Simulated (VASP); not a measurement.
These are optB88-vdW, VASP's PBE PAW potentials (set 64) (plane waves; VASP) values and carry that method's errors.

A VASP calculation is set up with these files.

POSCAR:
```
Pt
1
    0.0000000000     1.9892311990     1.9892311990
    1.9892311990     0.0000000000     1.9892311990
    1.9892311990     1.9892311990     0.0000000000
Pt
1
Direct
  0.0000000000   0.0000000000   0.0000000000
```

KPOINTS:
```
k-points along high-symmetry lines
15
Line-mode
Reciprocal
  0.000000   0.000000   0.000000 ! GAMMA
  0.500000   0.000000   0.500000 ! X

  0.500000   0.000000   0.500000 ! X
  0.625000   0.250000   0.625000 ! U

  0.375000   0.375000   0.750000 ! K
  0.000000   0.000000   0.000000 ! GAMMA

  0.000000   0.000000   0.000000 ! GAMMA
  0.500000   0.500000   0.500000 ! L

  0.500000   0.500000   0.500000 ! L
  0.500000   0.250000   0.750000 ! W

  0.500000   0.250000   0.750000 ! W
  0.500000   0.000000   0.500000 ! X
```

### INCAR
```
! general
SYSTEM   = Pt
PREC     = Accurate
ENCUT    = 520
LREAL    = .FALSE.
LASPH    = .TRUE.
ICHARG   = 11

! electronic loop
EDIFF    = 1E-7
NELM     = 100
ALGO     = Normal
LMAXMIX  = 6

! smearing
ISMEAR   = 0
SIGMA    = 0.05

! functional
GGA      = BO
LUSE_VDW = .TRUE.
AGGAC    = 0.0
PARAM1   = 0.1833333333
PARAM2   = 0.22

! output
LWAVE    = .FALSE.
LCHARG   = .FALSE.
LORBIT   = 11
```

POTCAR, in this order: Pt (PBE.64 set). Program: vasp_std. Read from the step before: CHGCAR.

The resulting files:

**OUTCAR**
```
 ion  position               nearest neighbor table
   1  0.000  0.000  0.000-
  LATTYP: Found a face centered cubic cell.
 ALAT       =     3.9784623980
 Subroutine PRICEL returns:
 Original cell was already a primitive cell.
 Subroutine GETGRP returns: Found 48 space group operations
The static configuration has the point symmetry O_h .
The dynamic configuration has the point symmetry O_h .
 Subroutine INISYM returns: Found 48 space group operations
   k-points           NKPTS =     90   k-points in BZ     NKDIM =     90   number of bands    NBANDS=      9
   number of dos      NEDOS =    301   number of ions     NIONS =      1
   total plane-waves  NPLWV =  13824
   dimension x,y,z NGX =    24 NGY =   24 NGZ =   24
   dimension x,y,z NGXF=    48 NGYF=   48 NGZF=   48
   ions per type =               1
   PREC   = accura    normal or accurate (medium, high low for compatibility)
   ISTART =      0    job   : 0-new  1-cont  2-samecut
   ICHARG =     11    charge: 1-file 2-atom 10-const
   ISPIN  =      1    spin polarized calculation?
   LNONCOLLINEAR =      F non collinear calculations
   LSORBIT =      F    spin-orbit coupling
   INIWAV =      1    electr: 0-lowe 1-rand  2-diag
   ENCUT  =  520.0 eV  38.22 Ry    6.18 a.u.   5.23  5.23  5.23*2*pi/ulx,y,z
   NELM   =    100;   NELMIN=  2; NELMDL= -5     # of ELM steps
   EDIFF  = 0.1E-06   stopping-criterion for ELM
   LREAL  =      F    real-space projection
   NLSPLINE    = F    spline interpolate recip. space projectors
   LMAXMIX     =    6 max onsite mixed and CHGCAR
   VOSKOWN=      0    Vosko Wilk Nusair interpolation
   EDIFFG = 0.1E-05   stopping-criterion for IOM
   NSW    =      0    number of steps for IOM
   NBLOCK =      1;   KBLOCK =      1    inner block; outer block
   IBRION =     -1    ionic relax: 0-MD 1-quasi-New 2-CG
   NFREE  =      0    steps in history (QN), initial steepest desc. (CG)
   ISIF   =      2    stress and relaxation
   ISYM   =      2    0-nonsym 1-usesym 2-fastsym
   TEIN   =    0.0    initial temperature
   TEBEG  =    0.0;   TEEND  =   0.0 temperature during run
   SMASS  =  -3.00    Nose mass-parameter (am)
   PSTRESS=    0.0 pullay stress
   NELECT =      10.0000    total number of electrons
   EFERMI =   0.00;   METHOD = LEGACY
   ISMEAR =     0;   SIGMA  =   0.05  broadening in eV -4-tet -1-fermi 0-gaus
   IALGO  =     38    algorithm
   LDIAG  =      T    sub-space diagonalisation (order eigenvalues)
   IMIX   =      4    mixing-type and parameters
     AMIX     =   0.40;   BMIX     =  1.00
     AMIX_MAG =   1.60;   BMIX_MAG =  1.00
     AMIN     =   0.10
   GGA     = BO    functional components
   VOSKOWN =     0    Vosko Wilk Nusair interpolation
   LHFCALC =     F    Hartree Fock is set to
   LHFONE  =     F    Hartree Fock one center treatment
   AEXX    =    0.0000 exact exchange contribution
   LUSE_VDW   =     T    switch on vdW DFT
   IVDW    =     0    specifies the selected vdW correction
   LEPSILON=     F    determine dielectric tensor
   LRPA    =     F    only Hartree local field effects (RPA)
  energy-cutoff  :      520.00
  volume of cell :       15.74
      direct lattice vectors                 reciprocal lattice vectors
     0.000000000  1.989231199  1.989231199    -0.251353387  0.251353387  0.251353387
     1.989231199  0.000000000  1.989231199     0.251353387 -0.251353387  0.251353387
     1.989231199  1.989231199  0.000000000     0.251353387  0.251353387 -0.251353387
 k-point     1 :   0.0000 0.0000 0.0000  plane waves:     411
 k-point     2 :   0.0357 0.0000 0.0357  plane waves:     411
 k-point     3 :   0.0714 0.0000 0.0714  plane waves:     419
 k-point     4 :   0.1071 0.0000 0.1071  plane waves:     427
 k-point     5 :   0.1429 0.0000 0.1429  plane waves:     419
 k-point     6 :   0.1786 0.0000 0.1786  plane waves:     431
 k-point     7 :   0.2143 0.0000 0.2143  plane waves:     423
 k-point     8 :   0.2500 0.0000 0.2500  plane waves:     431
 k-point     9 :   0.2857 0.0000 0.2857  plane waves:     431
 k-point    10 :   0.3214 0.0000 0.3214  plane waves:     432
...
```

**OSZICAR**
```
       N       E                     dE             d eps       ncg     rms          rms(c)
DAV:   1     0.421340549682E+02    0.42134E+02   -0.55461E+03  1668   0.103E+03
DAV:   2    -0.290603645611E+01   -0.45040E+02   -0.42588E+02  1730   0.188E+02
DAV:   3    -0.341127045310E+01   -0.50523E+00   -0.49530E+00  1916   0.195E+01
DAV:   4    -0.341297442346E+01   -0.17040E-02   -0.17039E-02  1856   0.123E+00
DAV:   5    -0.341298785788E+01   -0.13434E-04   -0.13433E-04  1853   0.978E-02
DAV:   6    -0.341298801192E+01   -0.15404E-06   -0.15489E-06  1889   0.942E-03
DAV:   7    -0.341298801448E+01   -0.25625E-08   -0.19433E-08  1858   0.999E-04
   1 F= -.34129880E+01 E0= -.34125443E+01  d E =-.887478E-03
```

**OUTCAR**
```
 val. band max:       10.5428847401   @ k =   0.5804   0.1607   0.5804

 cond. band min:      10.5743303977   @ k =   0.5179   0.0357   0.5179



 k-point     1 :       0.0000    0.0000    0.0000
  band No.  band energies     occupation
      1       0.6972      2.00000
      2       6.8299      2.00000
      3       6.8299      2.00000
      4       6.8299      2.00000
      5       8.8276      2.00000
      6       8.8276      2.00000
      7      25.3858      0.00000
      8      29.9560      0.00000
      9      29.9560      0.00000

 k-point     2 :       0.0357    0.0000    0.0357
  band No.  band energies     occupation
      1       0.7633      2.00000
      2       6.7880      2.00000
      3       6.8632      2.00000
      4       6.8632      2.00000
      5       8.7811      2.00000
      6       8.8446      2.00000
      7      25.4864      0.00000
      8      29.7515      0.00000
      9      29.9629      0.00000

 k-point     3 :       0.0714    0.0000    0.0714
  band No.  band energies     occupation
      1       0.9598      2.00000
      2       6.6665      2.00000
      3       6.9627      2.00000
      4       6.9627      2.00000
      5       8.6461      2.00000
      6       8.8951      2.00000
      7      25.7823      0.00000
      8      29.2923      0.00000
      9      29.9635      0.00000

 k-point     4 :       0.1071    0.0000    0.1071
  band No.  band energies     occupation
      1       1.2805      2.00000
      2       6.4765      2.00000
      3       7.1274      2.00000
      4       7.1274      2.00000
      5       8.4367      2.00000
      6       8.9773      2.00000
      7      26.2573      0.00000
      8      28.8081      0.00000
      9      29.8918      0.00000

 k-point     5 :       0.1429    0.0000    0.1429
  band No.  band energies     occupation
      1       1.7134      2.00000
      2       6.2343      2.00000
      3       7.3553      2.00000
      4       7.3553      2.00000
...
```

The density is held fixed in this step, so its total energy and stress have no physical meaning. Unless said otherwise, spin-orbit coupling is left out, though it shifts the bands of the heavy elements here.

The solid is Pt in the fcc structure, a metal with no gap: the printed "val. band max" and "cond. band min" are only the highest filled and lowest empty levels at the k-points sampled along the path. It was relaxed first.
